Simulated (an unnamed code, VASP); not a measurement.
# ZrTeSe in two plane-wave programs

One calculation is typed for both programs; each brings its own data sets. How far apart do they land? The cell is taken from a series of runs on this material, whose earlier steps may have relaxed, scaled, displaced or heated it; both programs get it as it stands.

Calculated with the unnamed code; plane waves, with VASP 6.6.1 beside it; PBE.

### Step 1. The starting structure

The cell holds 3 atoms: 1 Zr, 1 Se and 1 Te. Cell: a = 3.967 Å, b = 3.909 Å, c = 30.000 Å, α = 90.0°, β = 90.0°, γ = 120.5°. Vacuum lies along c.

### Step 2. VASP: zone-centre phonons, PBE, pair 1

Second derivatives magnify differences that forces hide, and they need a tight electronic threshold.

Lines of VASP's logs that name or quote its potential files are left out.

File INCAR:

```
SYSTEM = ZrTeSe
PREC = Accurate
ENCUT = 500
EDIFF = 1E-08
NELM = 120
ISMEAR = 1
SIGMA = 0.2
LREAL = .FALSE.
ALGO = Normal
GGA = PE
NBANDS = 18
LASPH = .TRUE.
LORBIT = 11
LWAVE = .FALSE.
LCHARG = .FALSE.
ISIF = 2
IBRION = 8
GGA_COMPAT = .FALSE.
NELMDL = -8
KPAR = 2
```

File POSCAR:

```
ZrTeSe
1.0
    3.9667623093      0.0000000000      0.0000000000
   -1.9833811547      3.3679577751      0.0000000000
    0.0000000000      0.0000000000     30.0000000000
Zr Se Te
1 1 1
Direct
    0.9995012358      0.9990024716      0.3367849464
    0.3352695488      0.6705390975      0.3854235717
    0.6652292154      0.3304584309      0.2744581486
```

File KPOINTS:

```
Automatic mesh
0
Gamma
12 12 1
0 0 0
```

Potentials, in the order of the species: Zr_sv, Se and Te (PBE family, release 64).

Started as:

```bash
$ mpirun -np 2 vasp_std
```

Numbers of over 12 decimals in the logs are rounded to 6 here.

Output:

```text
[banner, memory and clock lines left out]
running    2 mpi-ranks, on    1 nodes
 distrk:  each k-point on    1 cores,    2 groups
 distr:  one band on    1 cores,    1 groups

 POSCAR found type information on POSCAR ZrSeTe
 POSCAR found :  3 types and       3 ions
 LDA part: xc-table for (Slater+PW92), standard interpolation
 POSCAR, INCAR and KPOINTS ok, starting setup
 FFT: planning ... GRIDC
 FFT: planning ... GRID_SOFT
 FFT: planning ... GRID
 WAVECAR not read
 entering main loop
       N       E                     dE             d eps       ncg     rms          rms(c)
DAV:   1     0.165083922060E+03    0.16508E+03   -0.93054E+03  1996   0.914E+02
DAV:   2    -0.662168253041E-01   -0.16515E+03   -0.16204E+03  2104   0.203E+02
DAV:   3    -0.190454148600E+02   -0.18979E+02   -0.18916E+02  2872   0.639E+01
DAV:   4    -0.199492802525E+02   -0.90387E+00   -0.90226E+00  2294   0.116E+01
DAV:   5    -0.199840763266E+02   -0.34796E-01   -0.34772E-01  2478   0.226E+00
DAV:   6    -0.199846142131E+02   -0.53789E-03   -0.53780E-03  2242   0.315E-01
DAV:   7    -0.199846282670E+02   -0.14054E-04   -0.14053E-04  2462   0.477E-02
DAV:   8    -0.199846287383E+02   -0.47128E-06   -0.47059E-06  2310   0.802E-03    0.119E+01
DAV:   9    -0.185985519286E+02    0.13861E+01   -0.59905E+00  1704   0.122E+01    0.559E+00
DAV:  10    -0.185347367401E+02    0.63815E-01   -0.83038E-01  2006   0.420E+00    0.226E+00
DAV:  11    -0.185214615235E+02    0.13275E-01   -0.13023E-01  2096   0.187E+00    0.781E-01
DAV:  12    -0.185208596875E+02    0.60184E-03   -0.10971E-02  2212   0.686E-01    0.274E-01
DAV:  13    -0.185199870601E+02    0.87263E-03   -0.18960E-03  2272   0.309E-01    0.956E-02
DAV:  14    -0.185196354919E+02    0.35157E-03   -0.47507E-04  2198   0.117E-01    0.515E-02
[...]
DAV:  24    -0.185199699458E+02   -0.34251E-05   -0.67764E-08  1938   0.809E-04    0.283E-04
DAV:  25    -0.185199720179E+02   -0.20721E-05   -0.34064E-08  1792   0.470E-04    0.201E-04
DAV:  26    -0.185199729697E+02   -0.95181E-06   -0.13449E-08  1636   0.277E-04    0.771E-05
DAV:  27    -0.185199733065E+02   -0.33683E-06   -0.15835E-09  1718   0.148E-04    0.523E-05
DAV:  28    -0.185199734108E+02   -0.10423E-06    0.40417E-10  1484   0.755E-05    0.151E-05
DAV:  29    -0.185199734295E+02   -0.18727E-07    0.10642E-09  1352   0.282E-05    0.115E-05
DAV:  30    -0.185199734460E+02   -0.16462E-07    0.10437E-09  1312   0.262E-05    0.263E-06
DAV:  31    -0.185199734484E+02   -0.24640E-08    0.11051E-09  1064   0.970E-06
   1 F= -.18519973E+02 E0= -.18520527E+02  d E =0.166194E-02
 Linear response reoptimize wavefunctions to high precision
DAV:   1    -0.185199734503E+02   -0.18417E-08    0.11064E-09  1262   0.667E-06
DAV:   2    -0.185199734502E+02    0.10914E-10    0.10984E-09  1034   0.235E-06
DAV:   3    -0.185199734503E+02   -0.19099E-10    0.11045E-09   986   0.123E-06
 Linear response DOF=           9
 Linear response progress:
  Degree of freedom:   1/  9
       N       E                     dE             d eps       ncg     rms          rms(c)
RMM:   1    -0.720324902546E+00   -0.72032E+00    0.32776E+00  2772   0.154E+01
RMM:   2    -0.669702644593E+00    0.50622E-01   -0.26415E-01  4377   0.312E+00    0.206E-01
RMM:   3    -0.671883808193E+00   -0.21812E-02   -0.38404E-02  4970   0.953E-01    0.856E-02
RMM:   4    -0.674291414066E+00   -0.24076E-02   -0.70169E-03  6533   0.326E-01    0.533E-02
RMM:   5    -0.674772607788E+00   -0.48119E-03   -0.87952E-04  6610   0.116E-01    0.211E-02
RMM:   6    -0.674744214286E+00    0.28394E-04   -0.13522E-04  6934   0.540E-02    0.261E-03
RMM:   7    -0.674715317602E+00    0.28897E-04   -0.40670E-05  7103   0.278E-02    0.184E-03
RMM:   8    -0.674709083442E+00    0.62342E-05   -0.18883E-05  7255   0.170E-02    0.844E-04
RMM:   9    -0.674716323756E+00   -0.72403E-05   -0.99631E-06  7288   0.111E-02    0.437E-04
RMM:  10    -0.674721403402E+00   -0.50796E-05   -0.78342E-06  7202   0.768E-03    0.166E-04
RMM:  11    -0.674722624631E+00   -0.12212E-05   -0.50395E-06  7377   0.573E-03    0.132E-04
RMM:  12    -0.674722934153E+00   -0.30952E-06   -0.46421E-06  7419   0.442E-03    0.158E-04
[...]
RMM:   8    -0.822809650431E-01   -0.11140E-05   -0.54133E-06  6855   0.334E-03    0.435E-04
RMM:   9    -0.822827807521E-01   -0.18157E-05    0.36423E-06  6861   0.169E-03    0.296E-04
RMM:  10    -0.822833164719E-01   -0.53572E-06   -0.13960E-06  6961   0.915E-04    0.496E-05
RMM:  11    -0.822830882003E-01    0.22827E-06    0.18188E-06  7081   0.507E-04    0.523E-05
RMM:  12    -0.822830900519E-01   -0.18516E-08   -0.70579E-07  7142   0.283E-04    0.135E-05
RMM:  13    -0.822831394343E-01   -0.49382E-07    0.51411E-07  7080   0.163E-04    0.624E-06
RMM:  14    -0.822831353391E-01    0.40952E-08   -0.23123E-07  7149   0.919E-05    0.546E-06
RMM:  15    -0.822831581059E-01   -0.22767E-07    0.16411E-07  7021   0.551E-05    0.192E-06
RMM:  16    -0.822831575548E-01    0.55107E-09   -0.72169E-08  7199   0.327E-05    0.154E-06
 first order change of Fermi-energy  -0.88438E-03
 force on displaced ion       2 direction 1 :  -3.971   0.010   0.000
 Linear response progress:
  Degree of freedom:   5/  9
       N       E                     dE             d eps       ncg     rms          rms(c)
[...]
RMM:   7    -0.113286126509E+00    0.17099E-04   -0.58089E-06  3729   0.927E-03    0.138E-03
RMM:   8    -0.113284819738E+00    0.13068E-05   -0.19348E-06  3940   0.456E-03    0.600E-04
RMM:   9    -0.113284392604E+00    0.42713E-06    0.35165E-06  3917   0.244E-03    0.260E-04
RMM:  10    -0.113284233806E+00    0.15880E-06    0.38875E-06  3932   0.129E-03    0.146E-04
RMM:  11    -0.113283106173E+00    0.11276E-05    0.95440E-07  3822   0.832E-04    0.116E-04
RMM:  12    -0.113282822295E+00    0.28388E-06    0.13582E-06  3896   0.486E-04    0.570E-05
RMM:  13    -0.113282497433E+00    0.32486E-06    0.10373E-07  3681   0.345E-04    0.244E-05
RMM:  14    -0.113282493550E+00    0.38833E-08    0.64837E-07  3931   0.185E-04    0.134E-05
RMM:  15    -0.113282515700E+00   -0.22150E-07    0.28429E-07  3996   0.102E-04    0.152E-05
RMM:  16    -0.113282511338E+00    0.43622E-08    0.23178E-07  3859   0.575E-05    0.619E-06
RMM:  17    -0.113282527739E+00   -0.16401E-07    0.59177E-08  3645   0.401E-05    0.307E-06
RMM:  18    -0.113282537779E+00   -0.10040E-07    0.86911E-08  3610   0.289E-05    0.148E-06
RMM:  19    -0.113282542120E+00   -0.43416E-08    0.37774E-08  3737   0.186E-05    0.138E-06
 first order change of Fermi-energy  -0.12400E+01
 force on displaced ion       2 direction 3 :   0.000  -0.121  -7.006
 Linear response progress:
  Degree of freedom:   7/  9
       N       E                     dE             d eps       ncg     rms          rms(c)
RMM:   1    -0.468154350150E-01   -0.46815E-01   -0.86863E-03  6613   0.815E-01
RMM:   2    -0.435921992978E-01    0.32232E-02   -0.60432E-03  5467   0.289E-01    0.669E-02
RMM:   3    -0.437270349031E-01   -0.13484E-03   -0.56035E-04  5589   0.959E-02    0.447E-02
RMM:   4    -0.438265649193E-01   -0.99530E-04   -0.15011E-04  6015   0.406E-02    0.304E-02
RMM:   5    -0.439947862058E-01   -0.16822E-03   -0.44695E-05  5466   0.310E-02    0.440E-03
RMM:   6    -0.439914179026E-01    0.33683E-05   -0.14342E-05  6239   0.112E-02    0.295E-03
RMM:   7    -0.439927293453E-01   -0.13114E-05   -0.57146E-06  6532   0.549E-03    0.820E-04
RMM:   8    -0.439907625161E-01    0.19668E-05   -0.36814E-06  6745   0.245E-03    0.426E-04
RMM:   9    -0.439914274221E-01   -0.66491E-06   -0.18001E-06  6762   0.134E-03    0.241E-04
RMM:  10    -0.439918168247E-01   -0.38940E-06    0.73041E-07  6913   0.726E-04    0.148E-04
RMM:  11    -0.439921700239E-01   -0.35320E-06   -0.33670E-07  6825   0.423E-04    0.382E-05
RMM:  12    -0.439921918463E-01   -0.21822E-07    0.34070E-07  7104   0.236E-04    0.160E-05
RMM:  13    -0.439922105275E-01   -0.18681E-07   -0.21038E-07  7128   0.136E-04    0.127E-05
RMM:  14    -0.439922261873E-01   -0.15660E-07    0.74025E-08  7122   0.804E-05    0.616E-06
RMM:  15    -0.439922457806E-01   -0.19593E-07   -0.66004E-08  6947   0.501E-05    0.419E-06
RMM:  16    -0.439922393745E-01    0.64061E-08    0.19271E-08  6999   0.312E-05    0.323E-06
 first order change of Fermi-energy  -0.10343E-02
 force on displaced ion       3 direction 1 :  -2.403  -0.001   0.001
 Linear response progress:
  Degree of freedom:   8/  9
       N       E                     dE             d eps       ncg     rms          rms(c)
RMM:   1    -0.464294122603E-01   -0.46429E-01   -0.96575E-03  3841   0.815E-01
RMM:   2    -0.431987518381E-01    0.32307E-02   -0.59633E-03  3162   0.288E-01    0.670E-02
RMM:   3    -0.433425174813E-01   -0.14377E-03   -0.57995E-04  3261   0.950E-02    0.442E-02
RMM:   4    -0.434421141622E-01   -0.99597E-04   -0.15276E-04  3517   0.410E-02    0.295E-02
RMM:   5    -0.436032403579E-01   -0.16113E-03   -0.43885E-05  3173   0.305E-02    0.408E-03
RMM:   6    -0.436036959133E-01   -0.45556E-06   -0.13466E-05  3665   0.114E-02    0.296E-03
RMM:   7    -0.436038415316E-01   -0.14562E-06   -0.19681E-06  3780   0.566E-03    0.125E-03
RMM:   8    -0.436032661664E-01    0.57537E-06   -0.15653E-06  3918   0.273E-03    0.508E-04
RMM:   9    -0.436031168373E-01    0.14933E-06   -0.38271E-06  3935   0.154E-03    0.205E-04
RMM:  10    -0.436033854712E-01   -0.26863E-06    0.49639E-07  4064   0.839E-04    0.844E-05
RMM:  11    -0.436035072513E-01   -0.12178E-06   -0.89729E-07  4083   0.480E-04    0.379E-05
RMM:  12    -0.436035201827E-01   -0.12931E-07    0.31177E-07  4110   0.273E-04    0.135E-05
RMM:  13    -0.436035447778E-01   -0.24595E-07   -0.51372E-07  4121   0.162E-04    0.849E-06
RMM:  14    -0.436035504126E-01   -0.56348E-08    0.35209E-08  4109   0.949E-05    0.196E-06
 first order change of Fermi-energy   0.59801E-01
 force on displaced ion       3 direction 2 :   0.000  -2.433  -0.162
 Linear response progress:
  Degree of freedom:   9/  9
       N       E                     dE             d eps       ncg     rms          rms(c)
RMM:   1    -0.813456327059E-01   -0.81346E-01    0.13909E-03  3947   0.844E-01
RMM:   2    -0.770897926911E-01    0.42558E-02   -0.62708E-03  3235   0.303E-01    0.129E-01
RMM:   3    -0.770544169956E-01    0.35376E-04   -0.52407E-04  3190   0.106E-01    0.879E-02
RMM:   4    -0.770986770480E-01   -0.44260E-04   -0.17216E-04  3459   0.491E-02    0.574E-02
RMM:   5    -0.771336140064E-01   -0.34937E-04   -0.56485E-05  3444   0.308E-02    0.263E-02
RMM:   6    -0.771565740767E-01   -0.22960E-04   -0.27827E-05  3354   0.216E-02    0.639E-03
RMM:   7    -0.771551837561E-01    0.13903E-05   -0.97299E-06  3774   0.108E-02    0.245E-03
RMM:   8    -0.771537716872E-01    0.14121E-05   -0.20088E-07  3884   0.497E-03    0.162E-03
RMM:   9    -0.771540962369E-01   -0.32455E-06   -0.58780E-06  3870   0.257E-03    0.100E-03
RMM:  10    -0.771548179203E-01   -0.72168E-06   -0.45184E-07  3712   0.188E-03    0.336E-04
RMM:  11    -0.771550020740E-01   -0.18415E-06   -0.21288E-06  3943   0.804E-04    0.128E-04
RMM:  12    -0.771552830510E-01   -0.28098E-06   -0.16889E-07  3997   0.437E-04    0.648E-05
RMM:  13    -0.771558878172E-01   -0.60477E-06   -0.64722E-07  3722   0.302E-04    0.512E-05
RMM:  14    -0.771561314069E-01   -0.24359E-06   -0.31848E-07  3742   0.211E-04    0.750E-05
RMM:  15    -0.771564333199E-01   -0.30191E-06   -0.48483E-07  3501   0.177E-04    0.233E-05
RMM:  16    -0.771564812667E-01   -0.47947E-07   -0.41481E-07  3862   0.837E-05    0.103E-05
RMM:  17    -0.771564997002E-01   -0.18433E-07   -0.18415E-07  3969   0.434E-05    0.621E-06
RMM:  18    -0.771564994083E-01    0.29189E-09    0.29048E-09  3613   0.288E-05    0.443E-06
 first order change of Fermi-energy  -0.39912E+00
 force on displaced ion       3 direction 3 :   0.000  -0.175  -7.620
 Linear response finished
```

Hardware: 2 MPI ranks of Intel Xeon 6975P-C (Granite Rapids), shared host.

From OUTCAR (step 2):

```text
ion  position               nearest neighbor table
   1  1.000  0.999  0.337-   2 2.69   2 2.70   2 2.70   3 2.93   3 2.95   3 2.95
   2  0.335  0.671  0.385-   1 2.69   1 2.70   1 2.70
   3  0.665  0.330  0.274-   1 2.93   1 2.95   1 2.95

  LATTYP: Found a base centered orthorhombic cell.
 ALAT       =     3.9667623093
 B/A-ratio  =     1.6980890270
 C/A-ratio  =     7.5628428579

 Subroutine GETGRP returns: Found  2 space group operations
 (whereof  2 operations were pure point group operations)

The static configuration has the point symmetry C_1h.

 Found     43 irreducible k-points:

   k-points           NKPTS =     43   k-points in BZ     NKDIM =     43   number of bands    NBANDS=     18

   dimension x,y,z NGX =    30 NGY =   30 NGZ =  224
   dimension x,y,z NGXF=    60 NGYF=   60 NGZF=  448

   ENCUT  =  500.0 eV  36.75 Ry    6.06 a.u.   7.23  7.13 54.70*2*pi/ulx,y,z

   NELECT =      24.0000    total number of electrons

 k-points in reciprocal lattice and weights: Automatic mesh
   0.00000000  0.00000000  0.00000000       0.007
   0.08333333  0.00000000  0.00000000       0.028
   0.16666667  0.00000000  0.00000000       0.028
   0.25000000 -0.00000000  0.00000000       0.028
   0.33333333  0.00000000  0.00000000       0.028
   0.41666667 -0.00000000  0.00000000       0.028
   0.50000000 -0.00000000  0.00000000       0.014
   0.00000000  0.08333333  0.00000000       0.014
   0.08333333  0.08333333  0.00000000       0.028
[...]
0.16666667  0.41666667  0.00000000       0.014
   0.00000000  0.50000000  0.00000000       0.007

 average (electrostatic) potential at core
       1 -87.5703       2 -60.8928       3 -96.5802

  Total       -0.7794528     -0.1429427      0.0359793      0.0000000      0.0024173     -0.0000000
  in kB       -3.1158486     -0.5714109      0.1438267      0.0000000      0.0096630     -0.0000000
  external PRESSURE =      -1.1811443 kB  Pullay stress =       0.0000000 kB

  energy-cutoff  :      500.00
  volume of cell :      400.80
      direct lattice vectors                 reciprocal lattice vectors
     3.966762309  0.000000000  0.000000000     0.252094762  0.148457918  0.000000000
    -1.983381155  3.367957775  0.000000000     0.000000000  0.296915836  0.000000000
     0.000000000  0.000000000 30.000000000     0.000000000  0.000000000  0.033333333

 POSITION                                       TOTAL-FORCE (eV/Angst)
 -----------------------------------------------------------------------------------
      1.98338      3.36460     10.10355         0.000000     -0.000158     -0.001885
      0.00000      2.25835     11.56271        -0.000000      0.000674      0.014886
      1.98338      1.11297      8.23374         0.000000     -0.000516     -0.013001
 -----------------------------------------------------------------------------------
    total drift:                                0.000000      0.000175     -0.000212

 Eigenvectors and eigenvalues of the dynamical matrix
 ----------------------------------------------------

   1 f  =    6.926188 THz    43.518521 2PiTHz  231.032754 cm-1    28.644398 meV
             X         Y         Z           dx          dy          dz
      1.983381  3.364598 10.103548    -0.000000    0.029143    0.817643
      0.000000  2.258347 11.562707     0.000000   -0.020168   -0.482633
      1.983381  1.112970  8.233744     0.000000   -0.008864   -0.311753

   2 f  =    4.577755 THz    28.762883 2PiTHz  152.697473 cm-1    18.932065 meV
             X         Y         Z           dx          dy          dz
      1.983381  3.364598 10.103548    -0.000000   -0.000128   -0.155668
      0.000000  2.258347 11.562707     0.000000   -0.032435   -0.707399
      1.983381  1.112970  8.233744    -0.000000    0.025170    0.688236

   3 f  =    4.218620 THz    26.506369 2PiTHz  140.718005 cm-1    17.446801 meV
             X         Y         Z           dx          dy          dz
      1.983381  3.364598 10.103548    -0.000000    0.555825   -0.020662
      0.000000  2.258347 11.562707     0.000000   -0.812281    0.036709
      1.983381  1.112970  8.233744    -0.000000    0.171331   -0.011386

   4 f  =    4.211098 THz    26.459109 2PiTHz  140.467111 cm-1    17.415694 meV
             X         Y         Z           dx          dy          dz
      1.983381  3.364598 10.103548    -0.556020   -0.000000    0.000000
      0.000000  2.258347 11.562707     0.813773    0.000000   -0.000000
      1.983381  1.112970  8.233744    -0.169160   -0.000000    0.000000

   5 f  =    2.761474 THz    17.350855 2PiTHz   92.112870 cm-1    11.420535 meV
             X         Y         Z           dx          dy          dz
      1.983381  3.364598 10.103548     0.000000   -0.621147    0.020069
      0.000000  2.258347 11.562707     0.000000   -0.269695    0.010205
      1.983381  1.112970  8.233744    -0.000000    0.735068   -0.024680

   6 f  =    2.743372 THz    17.237114 2PiTHz   91.509034 cm-1    11.345669 meV
             X         Y         Z           dx          dy          dz
      1.983381  3.364598 10.103548    -0.619043   -0.000000    0.000000
      0.000000  2.258347 11.562707    -0.269639   -0.000000    0.000000
      1.983381  1.112970  8.233744     0.737618    0.000000   -0.000000

   7 f/i=    0.000719 THz     0.004519 2PiTHz    0.023993 cm-1     0.002975 meV
             X         Y         Z           dx          dy          dz
      1.983381  3.364598 10.103548     0.000000    0.022844    0.553064
      0.000000  2.258347 11.562707     0.000000    0.021309    0.514528
      1.983381  1.112970  8.233744     0.000000    0.026836    0.653976

   8 f/i=    0.004432 THz     0.027848 2PiTHz    0.147841 cm-1     0.018330 meV
             X         Y         Z           dx          dy          dz
      1.983381  3.364598 10.103548     0.554641   -0.000000   -0.000000
      0.000000  2.258347 11.562707     0.514848   -0.000000   -0.000000
      1.983381  1.112970  8.233744     0.653685   -0.000000   -0.000000

   9 f/i=    0.007761 THz     0.048765 2PiTHz    0.258888 cm-1     0.032098 meV
             X         Y         Z           dx          dy          dz
      1.983381  3.364598 10.103548     0.000000    0.551239   -0.022734
      0.000000  2.258347 11.562707     0.000000    0.515316   -0.021486
      1.983381  1.112970  8.233744     0.000000    0.654896   -0.026789

 ELASTIC MODULI CONTR FROM IONIC RELAXATION (kBar)
 Direction    XX          YY          ZZ          XY          YZ          ZX
 --------------------------------------------------------------------------------
 XX         -78.0183    -46.2072   -107.2618      0.0000     37.4439     -0.0000
 YY         -46.2072    -80.7628   -108.1407      0.0000    -43.6424      0.0000
 ZZ        -107.2618   -108.1407   -191.8651      0.0000     -3.2080      0.0000
 XY           0.0000      0.0000      0.0000    -17.2700      0.0000     39.2871
 YZ          37.4439    -43.6424     -3.2080      0.0000   -114.2514      0.0000
 ZX          -0.0000      0.0000      0.0000     39.2871      0.0000    -92.3464
 --------------------------------------------------------------------------------
```

Energies printed during the response cycles are not total energies of the cell.

[end of part 1 of 2]

[Lines on the potential files, build, host, timing and source positions are cut from VASP's logs without a mark.]

[Logs are printed without paths, hosts, clocks, repeated set-up lines and the standing remarks that a program may print on its own settings, such as how far it seeks lower states.]

[Hosts, paths, dates, database ids (printed as entryN), source tags and the programs' standing remarks are cut or masked in the printed files.]

[VASP runs that did not converge can be left out without a line of their own.]
